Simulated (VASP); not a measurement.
These are PBE GGA, VASP's PBE PAW potentials (set 64) (plane waves; VASP) values and carry that method's errors.

VASP input:

File POSCAR:
```
EuS
1
    0.0000000000     2.9850000000     2.9850000000
    2.9850000000     0.0000000000     2.9850000000
    2.9850000000     2.9850000000     0.0000000000
Eu S
1 1
Direct
  0.0000000000   0.0000000000   0.0000000000
  0.5000000000   0.5000000000   0.5000000000
```

### INCAR
```
SYSTEM = EuS
PREC = Accurate
ENCUT = 400
EDIFF = 1E-6
NELM = 100
ALGO = Normal
LREAL = .FALSE.
LASPH = .TRUE.
ISMEAR = 0
SIGMA = 0.5
GGA = PE
LMAXMIX = 6
LWAVE = .FALSE.
LCHARG = .FALSE.
ISIF = 2
```

**KPOINTS**
```
Regular mesh
0
G
7 7 7
```

POTCAR, in this order: Eu_2 S (PBE.64 set). Program: vasp_std.

The resulting files:

File OSZICAR:
```
       N       E                     dE             d eps       ncg     rms          rms(c)
DAV:   1     0.575633916670E+02    0.57563E+02   -0.51610E+03   480   0.903E+02
DAV:   2    -0.552153403243E+01   -0.63085E+02   -0.58699E+02   655   0.262E+02
DAV:   3    -0.107924975532E+02   -0.52710E+01   -0.51512E+01   712   0.588E+01
DAV:   4    -0.109121038535E+02   -0.11961E+00   -0.11930E+00   706   0.732E+00
DAV:   5    -0.109153127697E+02   -0.32089E-02   -0.32079E-02   738   0.115E+00    0.123E+01
DAV:   6    -0.105984223152E+02    0.31689E+00   -0.97374E-01   696   0.563E+00    0.875E+00
DAV:   7    -0.106120093188E+02   -0.13587E-01   -0.16387E-01   776   0.265E+00    0.328E+00
DAV:   8    -0.106169738189E+02   -0.49645E-02   -0.20849E-02   658   0.985E-01    0.173E-01
DAV:   9    -0.106173603840E+02   -0.38657E-03   -0.83538E-04   599   0.244E-01    0.126E-01
DAV:  10    -0.106177124456E+02   -0.35206E-03   -0.52564E-04   576   0.163E-01    0.780E-02
DAV:  11    -0.106176982789E+02    0.14167E-04   -0.10602E-04   717   0.619E-02    0.199E-02
DAV:  12    -0.106176991651E+02   -0.88621E-06   -0.35481E-06   630   0.163E-02
   1 F= -.10617699E+02 E0= -.10617657E+02  d E =-.844587E-04
```

File OUTCAR:
```
------------------------ aborting loop because EDIFF is reached ----------------------------------------
  FORCE on cell =-STRESS in cart. coord.  units (eV):
  Direction    XX          YY          ZZ          XY          YZ          ZX
  --------------------------------------------------------------------------------------
  Total       -0.8162343     -0.8162343     -0.8162343      0.0000000      0.0000000      0.0000000
  in kB      -24.5845604    -24.5845604    -24.5845604      0.0000000      0.0000000      0.0000000
  external PRESSURE =     -24.5845604 kB  Pullay stress =       0.0000000 kB
  volume of cell :       53.19
      direct lattice vectors                 reciprocal lattice vectors
     0.000000000  2.985000000  2.985000000    -0.167504188  0.167504188  0.167504188
     2.985000000  0.000000000  2.985000000     0.167504188 -0.167504188  0.167504188
     2.985000000  2.985000000  0.000000000     0.167504188  0.167504188 -0.167504188
  FREE ENERGIE OF THE ION-ELECTRON SYSTEM (eV)
  ---------------------------------------------------
  free  energy   TOTEN  =       -10.6176991651 eV

  energy  without entropy=      -10.6176147064  energy(sigma->0) =      -10.61765694
```
(Selected blocks of OUTCAR.)

The 4f electrons are frozen in the core of the lanthanide potential, so 4f levels, which can set the real gap, and their magnetism are missing.

The compound is EuS in the rock salt structure. The cell was not relaxed at this level. The run is one of a series of settings (SIGMA = 0.5 against the base run), some of them coarse on purpose.
